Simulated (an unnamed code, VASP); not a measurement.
# MoS2 in two plane-wave programs

One calculation is typed for both programs; each brings its own data sets. How far apart do they land? The cell is taken from a series of runs on this material, whose earlier steps may have relaxed, scaled, displaced or heated it; both programs get it as it stands.

Program: the unnamed code. Level of theory: plane waves, with VASP 6.6.1 beside it; PBEsol. Results are calculated unless marked as measured.

**1. Set-up**

The cell holds 3 atoms: 1 Mo and 2 S. Its edges and angles: a = 3.112 Å, b = 3.206 Å, c = 29.504 Å, α = 90.0°, β = 90.0°, γ = 119.0°. Vacuum lies along c.

Structure file:

```
Mo S
1.0
     3.11204    0.00000    0.00000
    -1.55602    2.80291    0.00000
     0.00000    0.00000   29.50400
Mo S
1 2
Direct
  0.00000 0.00000 0.33894
  0.32884 0.65768 0.39217
  0.67116 0.34232 0.28570
```

**2. VASP: zone-centre phonons, PBEsol, pair 1**

Second derivatives magnify differences that forces hide, and they need a tight electronic threshold.

Lines of VASP's logs that name or quote its potential files are left out.

File INCAR:

```
SYSTEM = MoS2
PREC = Accurate
ENCUT = 500
EDIFF = 1E-08
NELM = 120
ISMEAR = 1
SIGMA = 0.2
LREAL = .FALSE.
ALGO = Normal
GGA = PS
NBANDS = 19
LASPH = .TRUE.
LORBIT = 11
LWAVE = .FALSE.
LCHARG = .FALSE.
ISIF = 2
IBRION = 8
GGA_COMPAT = .FALSE.
NELMDL = -8
KPAR = 2
```

File POSCAR:

```
MoS2
1.0
    3.1120395930      0.0000000000      0.0000000000
   -1.5560197965      2.8029095591      0.0000000000
    0.0000000000      0.0000000000     29.5040000000
Mo S
1 2
Direct
    0.0000000000      0.0000000000      0.3389370933
    0.3288410570      0.6576821140      0.3921741988
    0.6711589430      0.3423178860      0.2856999878
```

File KPOINTS:

```
Automatic mesh
0
Gamma
15 15 1
0 0 0
```

PAW data sets: Mo_sv and S (PBE family, release 64).

Started as:

```console
> mpirun -np 2 vasp_std
```

Numbers of over 12 decimals in the logs are rounded to 6 here.

What it wrote:

```text
[banner, memory and clock lines left out]
running    2 mpi-ranks, on    1 nodes
 distrk:  each k-point on    1 cores,    2 groups
 distr:  one band on    1 cores,    1 groups

 POSCAR found type information on POSCAR MoS
 POSCAR found :  2 types and       3 ions
|                                                                             |
|               ----> ADVICE to this user running VASP <----                  |
|                                                                             |
|     You enforced a specific xc type in the INCAR file but a different       |
|     [... a line on the potential file left out ...]
|     I HOPE YOU KNOW WHAT YOU ARE DOING!                                     |
|                                                                             |

 LDA part: xc-table for (Slater+PW92), standard interpolation
 POSCAR, INCAR and KPOINTS ok, starting setup
 FFT: planning ... GRIDC
 FFT: planning ... GRID_SOFT
 FFT: planning ... GRID
 WAVECAR not read
 entering main loop
       N       E                     dE             d eps       ncg     rms          rms(c)
DAV:   1     0.147390367658E+03    0.14739E+03   -0.12693E+04  3432   0.999E+02
DAV:   2    -0.109678688024E+02   -0.15836E+03   -0.15507E+03  3433   0.213E+02
DAV:   3    -0.239597974440E+02   -0.12992E+02   -0.12884E+02  3302   0.566E+01
DAV:   4    -0.241365757514E+02   -0.17678E+00   -0.17516E+00  3319   0.727E+00
DAV:   5    -0.241401302713E+02   -0.35545E-02   -0.35535E-02  3304   0.100E+00
DAV:   6    -0.241402554482E+02   -0.12518E-03   -0.12517E-03  3348   0.171E-01
DAV:   7    -0.241402616825E+02   -0.62343E-05   -0.62344E-05  3357   0.339E-02
DAV:   8    -0.241402620124E+02   -0.32994E-06   -0.32949E-06  3351   0.724E-03    0.242E+01
DAV:   9    -0.231243286734E+02    0.10159E+01   -0.15226E+01  2522   0.219E+01    0.941E+00
DAV:  10    -0.230093280271E+02    0.11500E+00   -0.11359E+01  2555   0.173E+01    0.690E+00
DAV:  11    -0.225343271476E+02    0.47500E+00   -0.24297E+00  2554   0.848E+00    0.170E+00
DAV:  12    -0.225410310298E+02   -0.67039E-02   -0.10118E-01  2994   0.184E+00    0.101E+00
DAV:  13    -0.225322686784E+02    0.87624E-02   -0.54542E-02  2721   0.131E+00    0.166E-01
DAV:  14    -0.225319658633E+02    0.30282E-03   -0.18504E-03  2860   0.266E-01    0.747E-02
[...]
DAV:  23    -0.225322443473E+02   -0.97217E-05   -0.25802E-07  2725   0.128E-03    0.380E-04
DAV:  24    -0.225322497655E+02   -0.54182E-05   -0.17598E-07  2923   0.140E-03    0.597E-04
DAV:  25    -0.225322514636E+02   -0.16982E-05   -0.29923E-08  2719   0.695E-04    0.244E-04
DAV:  26    -0.225322523998E+02   -0.93619E-06   -0.13152E-08  2500   0.298E-04    0.135E-04
DAV:  27    -0.225322525945E+02   -0.19465E-06   -0.19857E-10  2155   0.113E-04    0.633E-05
DAV:  28    -0.225322526947E+02   -0.10021E-06   -0.22766E-11  1959   0.873E-05    0.459E-05
DAV:  29    -0.225322527135E+02   -0.18803E-07    0.58362E-10  1880   0.433E-05    0.845E-06
DAV:  30    -0.225322527159E+02   -0.23938E-08    0.66150E-10  1534   0.183E-05
   1 F= -.22532253E+02 E0= -.22531760E+02  d E =-.147815E-02
 Linear response reoptimize wavefunctions to high precision
DAV:   1    -0.225322527180E+02   -0.21246E-08    0.66570E-10  1817   0.165E-05
DAV:   2    -0.225322527180E+02   -0.90949E-11    0.67751E-10  1591   0.470E-06
 Linear response DOF=           6
 Linear response progress:
  Degree of freedom:   1/  6
       N       E                     dE             d eps       ncg     rms          rms(c)
RMM:   1    -0.769107625921E+00   -0.76911E+00    0.36138E+00  2636   0.205E+01
RMM:   2    -0.566827027459E+00    0.20228E+00   -0.27944E-01  3654   0.365E+00    0.137E-01
RMM:   3    -0.566400542226E+00    0.42649E-03   -0.62751E-03  4807   0.509E-01    0.708E-02
RMM:   4    -0.565394400975E+00    0.10061E-02   -0.63872E-04  5305   0.162E-01    0.263E-02
RMM:   5    -0.565190580854E+00    0.20382E-03   -0.99957E-05  5617   0.520E-02    0.683E-03
RMM:   6    -0.565228103430E+00   -0.37523E-04   -0.17349E-05  5176   0.173E-02    0.345E-03
RMM:   7    -0.565241788528E+00   -0.13685E-04   -0.11815E-05  5162   0.760E-03    0.156E-03
RMM:   8    -0.565263949803E+00   -0.22161E-04   -0.95513E-07  4924   0.389E-03    0.490E-04
RMM:   9    -0.565261102253E+00    0.28475E-05   -0.11656E-06  5243   0.178E-03    0.108E-04
RMM:  10    -0.565262284623E+00   -0.11824E-05    0.54086E-07  5684   0.871E-04    0.547E-05
RMM:  11    -0.565263715578E+00   -0.14310E-05   -0.50820E-07  5170   0.492E-04    0.105E-05
RMM:  12    -0.565263764958E+00   -0.49380E-07    0.61260E-08  5917   0.253E-04    0.113E-05
RMM:  13    -0.565264155552E+00   -0.39059E-06    0.64797E-08  5181   0.160E-04    0.244E-06
RMM:  14    -0.565264188536E+00   -0.32984E-07   -0.29420E-08  5916   0.941E-05    0.229E-06
RMM:  15    -0.565264314594E+00   -0.12606E-06   -0.46698E-08  5264   0.654E-05    0.114E-06
RMM:  16    -0.565264324483E+00   -0.98898E-08   -0.21068E-08  5660   0.425E-05    0.477E-07
 first order change of Fermi-energy   0.66723E-02
 force on displaced ion       1 direction 1 :  -8.192   0.000   0.000
 Linear response progress:
  Degree of freedom:   2/  6
       N       E                     dE             d eps       ncg     rms          rms(c)
RMM:   1    -0.778815903523E+00   -0.77882E+00    0.35079E+00  2602   0.206E+01
[...]
RMM:   5    -0.754630422048E+00    0.43261E-03   -0.17699E-04  5882   0.645E-02    0.135E-02
RMM:   6    -0.754713226436E+00   -0.82804E-04   -0.26457E-05  4755   0.248E-02    0.546E-03
RMM:   7    -0.754751382898E+00   -0.38156E-04   -0.95386E-06  5130   0.979E-03    0.200E-03
RMM:   8    -0.754761759760E+00   -0.10377E-04   -0.25627E-06  5250   0.462E-03    0.124E-03
RMM:   9    -0.754769943221E+00   -0.81835E-05   -0.10465E-06  5064   0.255E-03    0.823E-04
RMM:  10    -0.754770001705E+00   -0.58484E-07   -0.12354E-06  5111   0.123E-03    0.338E-04
RMM:  11    -0.754771662073E+00   -0.16604E-05   -0.59779E-07  4803   0.890E-04    0.867E-05
RMM:  12    -0.754771310326E+00    0.35175E-06   -0.45925E-07  5008   0.506E-04    0.884E-05
RMM:  13    -0.754770419576E+00    0.89075E-06    0.79667E-08  4566   0.456E-04    0.875E-05
RMM:  14    -0.754770793359E+00   -0.37378E-06    0.27437E-07  4812   0.234E-04    0.318E-05
RMM:  15    -0.754771122863E+00   -0.32950E-06   -0.93993E-08  5154   0.163E-04    0.187E-05
RMM:  16    -0.754771483670E+00   -0.36081E-06    0.64093E-08  5105   0.133E-04    0.166E-05
RMM:  17    -0.754771331301E+00    0.15237E-06    0.10964E-07  4766   0.810E-05    0.110E-05
RMM:  18    -0.754771303202E+00    0.28099E-07    0.13724E-07  4831   0.541E-05    0.488E-06
RMM:  19    -0.754771303978E+00   -0.77550E-09    0.11856E-07  4750   0.371E-05    0.304E-06
RMM:  20    -0.754771305804E+00   -0.18259E-08    0.92477E-08  4644   0.290E-05    0.112E-06
 first order change of Fermi-energy   0.48400E-03
 force on displaced ion       1 direction 3 :   0.000   0.868 -22.884
 Linear response progress:
  Degree of freedom:   4/  6
       N       E                     dE             d eps       ncg     rms          rms(c)
RMM:   1    -0.103679444212E+00   -0.10368E+00   -0.12300E-01 10627   0.175E+00
RMM:   2    -0.905496185603E-01    0.13130E-01   -0.11956E-02  7210   0.550E-01    0.117E-01
RMM:   3    -0.909708591486E-01   -0.42124E-03   -0.57552E-04  7111   0.124E-01    0.649E-02
RMM:   4    -0.912666642518E-01   -0.29581E-03   -0.10786E-04  7345   0.520E-02    0.125E-02
RMM:   5    -0.912457316601E-01    0.20933E-04   -0.35823E-06  7674   0.121E-02    0.574E-03
RMM:   6    -0.912268807801E-01    0.18851E-04   -0.39302E-07  7219   0.463E-03    0.250E-03
RMM:   7    -0.912284708125E-01   -0.15900E-05    0.87724E-09  7162   0.200E-03    0.146E-03
RMM:   8    -0.912365865393E-01   -0.81157E-05    0.17815E-08  7079   0.120E-03    0.397E-04
RMM:   9    -0.912362943622E-01    0.29218E-06    0.81260E-08  8248   0.309E-04    0.152E-04
RMM:  10    -0.912356531128E-01    0.64125E-06   -0.18290E-08  7546   0.897E-05    0.406E-05
RMM:  11    -0.912355780229E-01    0.75090E-07   -0.38409E-08  8183   0.473E-05    0.876E-06
RMM:  12    -0.912356636926E-01   -0.85670E-07   -0.32564E-08  7878   0.249E-05    0.440E-06
RMM:  13    -0.912356675777E-01   -0.38850E-08   -0.94320E-09  7891   0.176E-05    0.157E-06
 first order change of Fermi-energy  -0.31336E-02
 force on displaced ion       2 direction 1 :  -6.078   0.075   0.003
 Linear response progress:
  Degree of freedom:   5/  6
       N       E                     dE             d eps       ncg     rms          rms(c)
RMM:   1    -0.106574705923E+00   -0.10657E+00   -0.12904E-01  6008   0.177E+00
RMM:   2    -0.925589269343E-01    0.14016E-01   -0.12751E-02  4073   0.565E-01    0.124E-01
RMM:   3    -0.929701897100E-01   -0.41126E-03   -0.57317E-04  4030   0.130E-01    0.685E-02
RMM:   4    -0.932616618225E-01   -0.29147E-03   -0.10044E-04  4171   0.564E-02    0.174E-02
RMM:   5    -0.932603916812E-01    0.12701E-05   -0.14126E-05  4046   0.210E-02    0.121E-02
RMM:   6    -0.932411911195E-01    0.19201E-04   -0.26642E-06  3970   0.111E-02    0.367E-03
RMM:   7    -0.932356946698E-01    0.54964E-05   -0.36329E-07  4511   0.379E-03    0.183E-03
RMM:   8    -0.932397469358E-01   -0.40523E-05   -0.23118E-07  4263   0.943E-04    0.868E-04
RMM:   9    -0.932445612383E-01   -0.48143E-05    0.17833E-07  4256   0.827E-04    0.118E-04
RMM:  10    -0.932442039343E-01    0.35730E-06   -0.31262E-09  4437   0.183E-04    0.605E-05
RMM:  11    -0.932437428239E-01    0.46111E-06   -0.16510E-08  4261   0.897E-05    0.210E-05
RMM:  12    -0.932438464428E-01   -0.10362E-06   -0.73691E-08  4498   0.403E-05    0.703E-06
RMM:  13    -0.932438751095E-01   -0.28667E-07    0.13621E-08  4309   0.321E-05    0.350E-06
RMM:  14    -0.932438619893E-01    0.13120E-07   -0.38226E-08  4304   0.266E-05    0.334E-06
RMM:  15    -0.932438516729E-01    0.10316E-07    0.34195E-08  4432   0.291E-05    0.126E-06
RMM:  16    -0.932438582606E-01   -0.65877E-08   -0.13364E-08  4054   0.197E-05    0.923E-07
 first order change of Fermi-energy   0.72856E-01
 force on displaced ion       2 direction 2 :  -0.000  -5.276   0.331
 Linear response progress:
  Degree of freedom:   6/  6
       N       E                     dE             d eps       ncg     rms          rms(c)
RMM:   1    -0.174188381429E+00   -0.17419E+00   -0.12375E-01  6090   0.187E+00
RMM:   2    -0.156782956152E+00    0.17405E-01   -0.14957E-02  4058   0.622E-01    0.348E-01
RMM:   3    -0.156980995231E+00   -0.19804E-03   -0.97271E-04  3918   0.175E-01    0.243E-01
RMM:   4    -0.157374011440E+00   -0.39302E-03   -0.64424E-04  3779   0.146E-01    0.831E-02
RMM:   5    -0.157168666833E+00    0.20534E-03   -0.31665E-04  3761   0.105E-01    0.333E-02
RMM:   6    -0.157177646697E+00   -0.89799E-05   -0.16712E-05  4040   0.248E-02    0.840E-03
RMM:   7    -0.157173095441E+00    0.45513E-05   -0.13454E-06  4368   0.683E-03    0.384E-03
RMM:   8    -0.157172683786E+00    0.41165E-06   -0.21399E-08  4297   0.146E-03    0.180E-03
RMM:   9    -0.157174749491E+00   -0.20657E-05    0.51111E-08  4273   0.670E-04    0.763E-04
RMM:  10    -0.157175646807E+00   -0.89732E-06    0.94277E-08  4356   0.326E-04    0.157E-04
RMM:  11    -0.157175173886E+00    0.47292E-06    0.39226E-08  4144   0.157E-04    0.255E-05
RMM:  12    -0.157175254468E+00   -0.80582E-07    0.25006E-08  4474   0.598E-05    0.170E-05
RMM:  13    -0.157175355585E+00   -0.10112E-06    0.76188E-08  4376   0.722E-05    0.200E-05
RMM:  14    -0.157175344155E+00    0.11430E-07    0.14542E-07  4381   0.354E-05    0.101E-05
RMM:  15    -0.157175370072E+00   -0.25917E-07    0.29644E-08  4722   0.514E-05    0.470E-06
RMM:  16    -0.157175376179E+00   -0.61065E-08    0.59645E-08  4527   0.363E-05    0.287E-06
 first order change of Fermi-energy  -0.40186E+00
 force on displaced ion       2 direction 3 :  -0.000   0.339 -13.228
 Linear response finished
```

OUTCAR, selected parts (step 2):

```text
ion  position               nearest neighbor table
   1  0.000  0.000  0.339-   3 2.41   3 2.41   2 2.41   2 2.41   3 2.42   2 2.42
   2  0.329  0.658  0.392-   1 2.41   1 2.41   1 2.42
   3  0.671  0.342  0.286-   1 2.41   1 2.41   1 2.42

  LATTYP: Found a base centered orthorhombic cell.
 ALAT       =     3.1120395930
 B/A-ratio  =     1.8013328400
 C/A-ratio  =     9.4805991757

 Subroutine GETGRP returns: Found  4 space group operations
 (whereof  2 operations were pure point group operations)

The static configuration has the point symmetry C_1h.
 The point group associated with its full space group is C_2h.

 Found     64 irreducible k-points:

   k-points           NKPTS =     64   k-points in BZ     NKDIM =     64   number of bands    NBANDS=     19

   dimension x,y,z NGX =    24 NGY =   24 NGZ =  216
   dimension x,y,z NGXF=    48 NGYF=   48 NGZF=  432

   ENCUT  =  500.0 eV  36.75 Ry    6.06 a.u.   5.67  5.85 53.79*2*pi/ulx,y,z

   NELECT =      26.0000    total number of electrons

 k-points in reciprocal lattice and weights: Automatic mesh
   0.00000000  0.00000000  0.00000000       0.004
   0.06666667  0.00000000  0.00000000       0.018
   0.13333333 -0.00000000  0.00000000       0.018
   0.20000000  0.00000000  0.00000000       0.018
   0.26666667 -0.00000000  0.00000000       0.018
   0.33333333  0.00000000  0.00000000       0.018
   0.40000000  0.00000000  0.00000000       0.018
   0.46666667  0.00000000  0.00000000       0.018
   0.00000000  0.06666667  0.00000000       0.009
[...]
0.00000000  0.46666667  0.00000000       0.009
   0.06666667  0.46666667  0.00000000       0.009

 average (electrostatic) potential at core
       1 -84.7183       2 -94.5683       3 -94.5683

  Total        0.2800067     -1.8503218     -0.0099027      0.0000000      0.0014549      0.0000000
  in kB        1.7431866    -11.5192115     -0.0616493      0.0000000      0.0090574      0.0000000
  external PRESSURE =      -3.2792248 kB  Pullay stress =       0.0000000 kB

  energy-cutoff  :      500.00
  volume of cell :      257.36
      direct lattice vectors                 reciprocal lattice vectors
     3.112039593  0.000000000  0.000000000     0.321332673  0.178386063  0.000000000
    -1.556019796  2.802909559  0.000000000     0.000000000  0.356772125  0.000000000
     0.000000000  0.000000000 29.504000000     0.000000000  0.000000000  0.033893709

 POSITION                                       TOTAL-FORCE (eV/Angst)
 -----------------------------------------------------------------------------------
      0.00000      0.00000     10.00000         0.000000      0.000000      0.000000
      0.00000      1.84342     11.57071         0.000000      0.000467      0.004193
      1.55602      0.95949      8.42929         0.000000     -0.000467     -0.004193
 -----------------------------------------------------------------------------------
    total drift:                                0.000000      0.000000      0.000008

 Eigenvectors and eigenvalues of the dynamical matrix
 ----------------------------------------------------

   1 f  =   12.073928 THz    75.862725 2PiTHz  402.742874 cm-1    49.933730 meV
             X         Y         Z           dx          dy          dz
      0.000000  0.000000 10.000000    -0.000000    0.031764   -0.632155
      0.000000  1.843423 11.570708    -0.000000   -0.028098    0.546714
      1.556020  0.959486  8.429292     0.000000   -0.028098    0.546714

   2 f  =   10.700554 THz    67.233566 2PiTHz  356.932076 cm-1    44.253917 meV
             X         Y         Z           dx          dy          dz
      0.000000  0.000000 10.000000    -0.000000   -0.000000   -0.000000
      0.000000  1.843423 11.570708    -0.000000   -0.020628    0.706806
      1.556020  0.959486  8.429292     0.000000    0.020628   -0.706806

   3 f  =    7.843000 THz    49.279025 2PiTHz  261.614334 cm-1    32.436029 meV
             X         Y         Z           dx          dy          dz
      0.000000  0.000000 10.000000    -0.000000    0.000000    0.000000
      0.000000  1.843423 11.570708    -0.707107    0.000000    0.000000
      1.556020  0.959486  8.429292     0.707107   -0.000000   -0.000000

   4 f  =    7.802549 THz    49.024863 2PiTHz  260.265031 cm-1    32.268737 meV
             X         Y         Z           dx          dy          dz
      0.000000  0.000000 10.000000     0.000000    0.000000   -0.000000
      0.000000  1.843423 11.570708    -0.000000   -0.706806   -0.020628
      1.556020  0.959486  8.429292     0.000000    0.706806    0.020628

   5 f  =    7.211192 THz    45.309254 2PiTHz  240.539467 cm-1    29.823080 meV
             X         Y         Z           dx          dy          dz
      0.000000  0.000000 10.000000    -0.633475   -0.000000    0.000000
      0.000000  1.843423 11.570708     0.547133   -0.000000    0.000000
      1.556020  0.959486  8.429292     0.547133    0.000000    0.000000

   6 f  =    5.705230 THz    35.847018 2PiTHz  190.305991 cm-1    23.594925 meV
             X         Y         Z           dx          dy          dz
      0.000000  0.000000 10.000000     0.000000    0.636662    0.034507
      0.000000  1.843423 11.570708     0.000000   -0.544089   -0.026508
      1.556020  0.959486  8.429292    -0.000000   -0.544089   -0.026508

   7 f/i=    0.002911 THz     0.018293 2PiTHz    0.097114 cm-1     0.012041 meV
             X         Y         Z           dx          dy          dz
      0.000000  0.000000 10.000000     0.000000   -0.343257    0.694101
      0.000000  1.843423 11.570708     0.000000   -0.198359    0.401065
      1.556020  0.959486  8.429292     0.000000   -0.198359    0.401065

   8 f/i=    0.004755 THz     0.029875 2PiTHz    0.158600 cm-1     0.019664 meV
             X         Y         Z           dx          dy          dz
      0.000000  0.000000 10.000000     0.773763    0.000000   -0.000000
      0.000000  1.843423 11.570708     0.447935    0.000000   -0.000000
      1.556020  0.959486  8.429292     0.447935    0.000000   -0.000000

   9 f/i=    0.037971 THz     0.238579 2PiTHz    1.266579 cm-1     0.157036 meV
             X         Y         Z           dx          dy          dz
      0.000000  0.000000 10.000000    -0.000000   -0.689803   -0.342657
      0.000000  1.843423 11.570708    -0.000000   -0.404761   -0.198867
      1.556020  0.959486  8.429292    -0.000000   -0.404761   -0.198867

 ELASTIC MODULI CONTR FROM IONIC RELAXATION (kBar)
 Direction    XX          YY          ZZ          XY          YZ          ZX
 --------------------------------------------------------------------------------
 XX        -187.7403   -112.1003   -260.0392     -0.0000    106.4702      0.0000
 YY        -112.1003   -184.2392   -263.7229     -0.0000    -89.0585      0.0000
 ZZ        -260.0392   -263.7229   -460.4498     -0.0000      6.3565      0.0000
 XY          -0.0000     -0.0000     -0.0000    -42.6357      0.0000     95.2260
 YZ         106.4702    -89.0585      6.3565      0.0000   -258.9812     -0.0000
 ZX           0.0000      0.0000      0.0000     95.2260     -0.0000   -212.6856
 --------------------------------------------------------------------------------
```

This run has no spin polarisation, so a moment on Mo, if there is one, isn't seen.

[end of part 1 of 2]

[Lines on the potential files, build, host, timing and source positions are cut from VASP's logs without a mark.]

[Logs are printed without paths, hosts, clocks, repeated set-up lines and the standing remarks that a program may print on its own settings, such as how far it seeks lower states.]

[Hosts, paths, dates, database ids (printed as entryN), source tags and the programs' standing remarks are cut or masked in the printed files.]

[VASP runs that did not converge can be left out without a line of their own.]
